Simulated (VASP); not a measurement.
# CuF (Pm-3m) in VASP: settings compared

One crystal, CuF, is run at these levels: PBE, HSE06, r2SCAN; tasks: single point.

Program: VASP 6.6.1. These are calculated values, not measurements. Logs are shortened: lines on timing, memory, paths and dates and some standing lists are left out, and cuts for length are marked.

### Step 1. The crystal as given

The structure is cubic, space group Pm-3m (No. 221). Conventional cell: a = 2.738 Å, b = 2.738 Å, c = 2.738 Å, α = 90.00°, β = 90.00°, γ = 90.00°. Around Cu (site symmetry m-3m) lie 8 F at 2.37 Å. Around F (site symmetry m-3m) lie 8 Cu at 2.37 Å.

The cell was built by a generator and needn't be a form met in nature.

### Step 2. Single point, PBE

Contents of INCAR:

```
SYSTEM = CuF
PREC = Accurate
ENCUT = 520
EDIFF = 1E-6
ISMEAR = -1
SIGMA = 0.02
LREAL = .FALSE.
LASPH = .TRUE.
NELM = 100
ALGO = Fast
ISIF = 2
LWAVE = .FALSE.
LCHARG = .FALSE.
GGA = PE
NBANDS = 16
```

Contents of KPOINTS:

```
regular mesh
0
G
  6 6 6
  0 0 0
```

Contents of POSCAR:

```
CuF
1.0
    2.7384616615      0.0000000000      0.0000000000
    0.0000000000      2.7384616615      0.0000000000
    0.0000000000      0.0000000000      2.7384616615
Cu F
1 1
Direct
    0.0000000000      0.0000000000      0.0000000000
    0.5000000000      0.5000000000      0.5000000000
```

Potentials or basis: VASP PAW PBE potentials, release 64 (Cu, F).

Launch:

```
$ cat potpaw_PBE.64/Cu/POTCAR potpaw_PBE.64/F/POTCAR > POTCAR
$ mpirun -np 1 vasp_std > vasp.out
```

OUTCAR:

```text
SYSTEM = CuF
   PREC = Accurate
   ENCUT = 520
   EDIFF = 1E-6
   ISMEAR = -1
   LREAL = .FALSE.
   LASPH = .TRUE.
   NELM = 100
   ISIF = 2
   GGA = PE

 ion  position               nearest neighbor table
   1  0.000  0.000  0.000-
   2  0.500  0.500  0.500-

  LATTYP: Found a simple cubic cell.
 ALAT       =     2.7384616615

  Lattice vectors:

 A1 = (   2.7384616615,   0.0000000000,   0.0000000000)
 A2 = (   0.0000000000,   2.7384616615,   0.0000000000)
 A3 = (   0.0000000000,   0.0000000000,   2.7384616615)

Analysis of symmetry for initial positions (statically):
=====================================================================
 Subroutine PRICEL returns:
 Original cell was already a primitive cell.

 Routine SETGRP: Setting up the symmetry group for a
 simple cubic supercell.

 Subroutine GETGRP returns: Found 48 space group operations
 (whereof 48 operations were pure point group operations)
 out of a pool of 48 trial point group operations.

The static configuration has the point symmetry O_h .

Analysis of symmetry for dynamics (positions and initial velocities):
=====================================================================
 Subroutine PRICEL returns:
 Original cell was already a primitive cell.

 Routine SETGRP: Setting up the symmetry group for a
 simple cubic supercell.

 Subroutine GETGRP returns: Found 48 space group operations
 (whereof 48 operations were pure point group operations)
 out of a pool of 48 trial point group operations.

The dynamic configuration has the point symmetry O_h .

 Subroutine INISYM returns: Found 48 space group operations
 (whereof 48 operations are pure point group operations),
 and found     1 'primitive' translations

----------------------------------------------------------------------------------------

                                     Primitive cell

  volume of cell :      20.5362

  direct lattice vectors                    reciprocal lattice vectors
     2.738461662  0.000000000  0.000000000     0.365168523  0.000000000  0.000000000
     0.000000000  2.738461662  0.000000000     0.000000000  0.365168523  0.000000000
     0.000000000  0.000000000  2.738461662     0.000000000  0.000000000  0.365168523

  length of vectors
     2.738461662  2.738461662  2.738461662     0.365168523  0.365168523  0.365168523

  position of ions in fractional coordinates (direct lattice)
     0.000000000  0.000000000  0.000000000
     0.500000000  0.500000000  0.500000000

  ion indices of the primitive-cell ions
   primitive index   ion index
                 1           1
                 2           2

----------------------------------------------------------------------------------------

 KPOINTS: regular mesh

Automatic generation of k-mesh.
 Grid dimensions read from file:
 generate k-points for:    6    6    6

 Generating k-lattice:

  Cartesian coordinates                     Fractional coordinates (reciprocal lattice)
     0.060861420  0.000000000  0.000000000     0.166666667  0.000000000  0.000000000
     0.000000000  0.060861420  0.000000000     0.000000000  0.166666667  0.000000000
     0.000000000  0.000000000  0.060861420     0.000000000  0.000000000  0.166666667

  Length of vectors
     0.060861420  0.060861420  0.060861420

  Shift w.r.t. Gamma in fractional coordinates (k-lattice)
     0.000000000  0.000000000  0.000000000

 Subroutine IBZKPT returns following result:
 ===========================================

 Found     20 irreducible k-points:

 Following reciprocal coordinates:
            Coordinates               Weight
  0.000000  0.000000  0.000000      1.000000
  0.166667  0.000000  0.000000      6.000000
  0.333333  0.000000  0.000000      6.000000
  0.500000  0.000000  0.000000      3.000000
  0.166667  0.166667  0.000000     12.000000
  0.333333  0.166667  0.000000     24.000000
[... 12 lines left out ...]
  0.500000  0.500000  0.333333      6.000000
  0.500000  0.500000  0.500000      1.000000
   k-points           NKPTS =     20   k-points in BZ     NKDIM =     20   number of bands    NBANDS=     16
   number of dos      NEDOS =    301   number of ions     NIONS =      2
   total plane-waves  NPLWV =   8000
   dimension x,y,z NGX =    20 NGY =   20 NGZ =   20
   dimension x,y,z NGXF=    40 NGYF=   40 NGZF=   40
   ions per type =               1   1
   NGX,Y,Z   is equivalent  to a cutoff of  12.14, 12.14, 12.14 a.u.
   NGXF,Y,Z  is equivalent  to a cutoff of  24.28, 24.28, 24.28 a.u.
 SYSTEM =  CuF
   PREC   = accura    normal or accurate (medium, high low for compatibility)
   ISTART =      0    job   : 0-new  1-cont  2-samecut
   ICHARG =      2    charge: 1-file 2-atom 10-const
   ISPIN  =      1    spin polarized calculation?
   LNONCOLLINEAR =      F non collinear calculations
   LSORBIT =      F    spin-orbit coupling
   LASPH  =      T    aspherical Exc in radial PAW
   ENCUT  =  520.0 eV  38.22 Ry    6.18 a.u.   5.09  5.09  5.09*2*pi/ulx,y,z
   NELM   =    100;   NELMIN=  2; NELMDL= -5     # of ELM steps
   EDIFF  = 0.1E-05   stopping-criterion for ELM
   LREAL  =      F    real-space projection
   EDIFFG = 0.1E-04   stopping-criterion for IOM
   NSW    =      0    number of steps for IOM
   IBRION =     -1    ionic relax: 0-MD 1-quasi-New 2-CG
   NFREE  =      0    steps in history (QN), initial steepest desc. (CG)
   ISIF   =      2    stress and relaxation
   ISYM   =      2    0-nonsym 1-usesym 2-fastsym
   POTIM  = 0.5000    time-step for ionic-motion
   TEBEG  =    0.0;   TEEND  =   0.0 temperature during run
   PSTRESS=    0.0 pullay stress
   NELECT =      18.0000    total number of electrons
   NUPDOWN=      -1.0000    fix difference up-down
   EMIN   =  10.00;   EMAX   =-10.00  energy-range for DOS
   EFERMI =   0.00;   METHOD = LEGACY
   ISMEAR =    -1;   SIGMA  =   0.02  broadening in eV -4-tet -1-fermi 0-gaus
   EFERMI_NEDOS =   21; number of points for ismear=-14 and -15
   IALGO  =     68    algorithm
   IMIX   =      4    mixing-type and parameters
     AMIX     =   0.40;   BMIX     =  1.00
     AMIX_MAG =   1.60;   BMIX_MAG =  1.00
  volume/ion in A,a.u.               =      10.27        69.29
  Fermi-wavevector in a.u.,A,eV,Ry     =   1.566723  2.960678 33.397163  2.454622
  Thomas-Fermi vector in A             =   2.669009
   LORBIT       =      0    0 simple, 1 ext, 2 COOP (PROOUT), +10 PAW based schemes
   GGA     = PE    functional components
   LHFCALC =     F    Hartree Fock is set to
   AEXX    =    0.0000 exact exchange contribution
   IVDW    =     0    specifies the selected vdW correction
   LEPSILON=     F    determine dielectric tensor
   LRPA    =     F    only Hartree local field effects (RPA)
 non-spin polarized calculation
 RMM-DIIS sequential band-by-band and
  energy-cutoff  :      520.00
  volume of cell :       20.54
 maximum number of plane-waves:       565
   NGX = 11   NGY = 11   NGZ = 11

 number of electron      17.9999961 magnetization

 Free energy of the ion-electron system (eV)
  ---------------------------------------------------
  ext. energy  EPLUGINS =         0.00000000
  ---------------------------------------------------
  free energy    TOTEN  =        -6.97077303 eV

  energy without entropy =       -6.96818322  energy(sigma->0) =       -6.96947813

 E-fermi :   5.0136     XC(G=0): -11.8709

 val. band max:        5.0087953162   @ k =   0.5000   0.5000   0.3333
 cond. band min:       5.0150446555   @ k =   0.5000   0.5000   0.5000
 fundamental gap:      0.0062493393
 Fermi energy:         5.0135609078

 k-point     1 :       0.0000    0.0000    0.0000
  band No.  band energies     occupation
      1     -19.1053      2.00000
      2       0.5706      2.00000
      3       0.5706      2.00000
      4       0.5706      2.00000
      5       3.0923      2.00000
      6       3.0923      2.00000
[... 8 lines left out ...]
     15      22.1239      0.00000
     16      36.3105      0.00000

 k-point     2 :       0.1667    0.0000    0.0000
  band No.  band energies     occupation
      1     -19.0052      2.00000
      2      -0.7053      2.00000
      3       0.5461      2.00000
      4       0.5461      2.00000
      5       3.1503      2.00000
      6       3.4658      2.00000
[... 8 lines left out ...]
     15      25.1825      0.00000
     16      31.7231      0.00000

 k-point     3 :       0.3333    0.0000    0.0000
  band No.  band energies     occupation
      1     -18.7940      2.00000
      2      -2.2550      2.00000
      3       0.4947      2.00000
      4       0.4947      2.00000
      5       3.2684      2.00000
      6       4.2135      2.00000
[... 8 lines left out ...]
     15      27.7004      0.00000
     16      29.1255      0.00000

 k-point     4 :       0.5000    0.0000    0.0000
  band No.  band energies     occupation
      1     -18.6837      2.00000
      2      -2.8672      2.00000
      3       0.4679      2.00000
      4       0.4679      2.00000
      5       3.3285      2.00000
      6       4.5760      2.00000
[... 8 lines left out ...]
     15      25.8092      0.00000
     16      31.6136      0.00000
[... 248 lines left out ...]
 k-point    18 :       0.5000    0.3333    0.3333
  band No.  band energies     occupation
      1     -18.2455      2.00000
      2      -1.5066      2.00000
      3      -0.9574      2.00000
      4      -0.8772      2.00000
      5       4.3899      2.00000
      6       4.4169      2.00000
[... 8 lines left out ...]
     15      23.2799      0.00000
     16      25.1920      0.00000

 k-point    19 :       0.5000    0.5000    0.3333
  band No.  band energies     occupation
      1     -18.1681      2.00000
      2      -1.3925      2.00000
      3      -1.3925      2.00000
      4      -0.8921      2.00000
      5       4.5474      2.00000
      6       4.7588      1.99999
[... 8 lines left out ...]
     15      24.0805      0.00000
     16      24.0805      0.00000

 k-point    20 :       0.5000    0.5000    0.5000
  band No.  band energies     occupation
      1     -18.0905      2.00000
      2      -1.3777      2.00000
      3      -1.3777      2.00000
      4      -1.3777      2.00000
      5       4.9799      1.68702
      6       4.9799      1.68702
[... 8 lines left out ...]
     15      23.5415      0.00000
     16      23.5415      0.00000

------------------------ aborting loop because EDIFF is reached ----------------------------------------

  FORCE on cell =-STRESS in cart. coord.  units (eV):
  Direction    XX          YY          ZZ          XY          YZ          ZX
  --------------------------------------------------------------------------------------
  -------------------------------------------------------------------------------------
  Total        0.8402292      0.8402292      0.8402292      0.0000000      0.0000000     -0.0000000
  in kB       65.5523624     65.5523624     65.5523624      0.0000000      0.0000000     -0.0000000
  external PRESSURE =      65.5523624 kB  Pullay stress =       0.0000000 kB

 VOLUME and BASIS-vectors are now :
 -----------------------------------------------------------------------------
  energy-cutoff  :      520.00
  volume of cell :       20.54
      direct lattice vectors                 reciprocal lattice vectors
     2.738461662  0.000000000  0.000000000     0.365168523  0.000000000  0.000000000
     0.000000000  2.738461662  0.000000000     0.000000000  0.365168523  0.000000000
     0.000000000  0.000000000  2.738461662     0.000000000  0.000000000  0.365168523

 POSITION                                       TOTAL-FORCE (eV/Angst)
 -----------------------------------------------------------------------------------
      0.00000      0.00000      0.00000         0.000000      0.000000      0.000000
      1.36923      1.36923      1.36923         0.000000      0.000000      0.000000
 -----------------------------------------------------------------------------------
    total drift:                                0.000000      0.000000      0.000000

  FREE ENERGIE OF THE ION-ELECTRON SYSTEM (eV)
  ---------------------------------------------------
  free  energy   TOTEN  =        -6.9707730313 eV

  energy  without entropy=       -6.9681832211  energy(sigma->0) =       -6.96947813
```

Wall time 3.8 s (1 thread of Intel Xeon 6975P-C (Granite Rapids), shared host); peak memory 0.12 GiB.

Results:

```yaml
Free_energy: -6.9708 eV
Pressure: 6.6 GPa
Band_gap_on_the_k_mesh: none (metal or under the smearing width)
```

Levels at points of the mesh, in eV from the Fermi level:
```tsv
k point	band 6	band 7	band 8	band 9	band 10	band 11	band 12	band 13
(0.00, 0.00, 0.00)	-1.92	-1.87	-0.36	-0.36	-0.36	15.37	15.37	17.11
(0.50, 0.00, 0.00)	-0.44	-0.31	-0.17	-0.17	4.22	4.90	16.78	16.78
(0.50, 0.50, 0.00)	-1.26	-0.76	-0.76	-0.02	5.00	8.62	8.62	14.97
(0.50, 0.50, 0.50)	-0.03	-0.03	0.00	0.00	6.91	6.91	6.91	11.55
```

Caveat: the k mesh is coarse (spacing up to 0.38 Å⁻¹), so the values aren't converged; the run has no spin polarisation; semilocal functionals often make such compounds metallic where correlation or magnetic order opens a gap, which also shifts bond lengths.

### Step 3. Single point, HSE06

POSCAR is that of step 2.

Contents of INCAR.step1:

```
  PREC = Accurate
  ENCUT = 520
  EDIFF = 1E-5
  ISMEAR = -1
  SIGMA = 0.02
  LREAL = F
  LASPH = T
  NELM = 100
  ALGO = Normal
  ISIF = 2
  LWAVE = T
  LCHARG = F
  NBANDS = 16
  GGA = PE
```

Contents of INCAR.step2:

```
  PREC = Accurate
  ENCUT = 520
  EDIFF = 1E-7
  ISMEAR = -1
  SIGMA = 0.02
  LREAL = F
  LASPH = T
  NELM = 100
  ALGO = Normal
  ISIF = 2
  LWAVE = F
  LCHARG = F
  GGA = PE
  LHFCALC = T
  HFSCREEN = 0.2079
  PRECFOCK = Normal
  NBANDS = 16
  ISTART = 1
```

Contents of KPOINTS:

```
Automatic mesh
0
Gamma
  4 4 4
```

Potentials or basis: VASP PAW PBE potentials, release 64 (Cu, F).

Launch:

```
$ cat potpaw_PBE.64/Cu/POTCAR potpaw_PBE.64/F/POTCAR > POTCAR
$ cp INCAR.step1 INCAR
$ mpirun -np 1 vasp_std > vasp.out
$ cp INCAR.step2 INCAR
$ mpirun -np 1 vasp_std > vasp.out
```

Run time: 5.4 min. Hardware: 1 thread of Intel Xeon 6975P-C (Granite Rapids), shared host; peak memory 0.22 GiB.

It converged, with:

```yaml
Free_energy: -8.7448 eV
Pressure: 3.2 GPa
Band_gap_on_the_k_mesh: none (metal or under the smearing width)
```

Levels at points of the mesh, in eV from the Fermi level:
```tsv
k point	band 5	band 6	band 7	band 8	band 9	band 10	band 11	band 12	band 13	band 14
(0.00, 0.00, 0.00)	-2.27	-2.21	-0.78	-0.78	-0.78	-0.19	17.49	17.50	19.71	19.71
(0.50, 0.00, 0.00)	-2.00	-0.73	-0.61	-0.50	-0.50	6.13	7.11	19.18	19.18	19.27
(0.50, 0.50, 0.00)	-1.90	-1.69	-1.20	-1.20	-0.16	7.16	10.86	10.86	17.08	25.38
(0.50, 0.50, 0.50)	-0.34	-0.34	-0.34	-0.17	0.07	8.94	8.94	8.94	14.38	21.00
```

Caveat: the k mesh is coarse (spacing up to 0.57 Å⁻¹), so the values aren't converged, least of all with exact exchange; the PAW data sets were made with another functional, which shifts forces and pressure a little; the run has no spin polarisation.

### Step 4. Single point, r2SCAN

POSCAR is that of step 3.

Contents of INCAR.step1:

```
PREC     = Accurate       # precision mode
ENCUT    = 520            # plane-wave cutoff, eV
ISMEAR   = -1             # smearing method
SIGMA    = 0.02           # smearing width, eV
LREAL    = False          # projectors in reciprocal space
LASPH    = True           # aspherical terms in the spheres
NELM     = 100            # most SCF steps
NBANDS   = 16             # bands
GGA      = PE             # functional
ALGO     = Normal         # electronic algorithm
EDIFF    = 1E-4           # SCF threshold, eV
LWAVE    = True           # write WAVECAR
LCHARG   = False          # write CHGCAR
```

Contents of INCAR.step2:

```
PREC     = Accurate       # precision mode
ENCUT    = 520            # plane-wave cutoff, eV
EDIFF    = 1E-6           # SCF threshold, eV
ISMEAR   = -1             # smearing method
SIGMA    = 0.02           # smearing width, eV
LREAL    = False          # projectors in reciprocal space
LASPH    = True           # aspherical terms in the spheres
NELM     = 100            # most SCF steps
ALGO     = Normal         # electronic algorithm
ISIF     = 2              # what is computed and relaxed
LWAVE    = False          # write WAVECAR
LCHARG   = False          # write CHGCAR
METAGGA  = R2SCAN         # meta-GGA
LMIXTAU  = True         
NBANDS   = 16             # bands
ISTART   = 1
```

Contents of KPOINTS:

```
regular mesh
0
Gamma
  6 6 6
```

Launch:

```
$ cat potpaw_PBE.64/Cu/POTCAR potpaw_PBE.64/F/POTCAR > POTCAR
$ cp INCAR.step1 INCAR
$ mpirun -np 1 vasp_std > vasp.out
$ cp INCAR.step2 INCAR
$ mpirun -np 1 vasp_std > vasp.out
```

It took 11 s on 1 thread of Intel Xeon 6975P-C (Granite Rapids), shared host; peak memory 0.13 GiB.

Results (log left out):

```
Free energy            : -15.7502 eV
Pressure               : 0.1 GPa
Band gap on the k mesh : none (metal or under the smearing width)
```

Levels at points of the mesh, in eV from the Fermi level:
```tsv
k point	band 6	band 7	band 8	band 9	band 10	band 11	band 12	band 13
(0.00, 0.00, 0.00)	-1.91	-1.49	-0.41	-0.41	-0.41	16.02	16.02	17.98
(0.50, 0.00, 0.00)	-0.45	-0.36	-0.23	-0.23	4.76	5.32	17.53	17.53
(0.50, 0.50, 0.00)	-1.28	-0.80	-0.80	-0.02	5.44	9.25	9.25	15.66
(0.50, 0.50, 0.50)	-0.10	-0.10	0.01	0.01	7.47	7.47	7.47	12.17
```

Caveat: the k mesh is coarse (spacing up to 0.38 Å⁻¹), so the values aren't converged; the PAW data sets were made with another functional, which shifts forces and pressure a little; the run has no spin polarisation; semilocal functionals often make such compounds metallic where correlation or magnetic order opens a gap, which also shifts bond lengths.

### Step 5. The runs side by side

| level | k mesh | exchange at q = 0 | grid for exact exchange (PRECFOCK) | screening parameter | gap on the mesh (eV) | pressure (GPa) |
| --- | --- | --- | --- | --- | --- | --- |
| PBE | 6 × 6 × 6 | - | - | - | none | 6.6 |
| HSE06 | 4 × 4 × 4 | truncated | Normal | 0.2079 1/A | none | 3.2 |
| r2SCAN | 6 × 6 × 6 | - | - | - | none | 0.1 |

Alike in all rows: task single point; potentials or basis VASP PAW PBE potentials, release 64 (Cu, F); no spin polarisation; cell as given; cutoff (eV) 520; smearing fermi-dirac 0.02 eV; the mesh is coarse, so values aren't converged.

Caveats: all runs use coarse meshes; the run has no spin polarisation; semilocal functionals often make such compounds metallic where correlation or magnetic order opens a gap, which also shifts bond lengths (some runs); the PAW data sets were made with another functional, which shifts forces and pressure a little (some runs).

Total energies depend on the potentials used, so only differences within one code and one set of settings carry meaning.
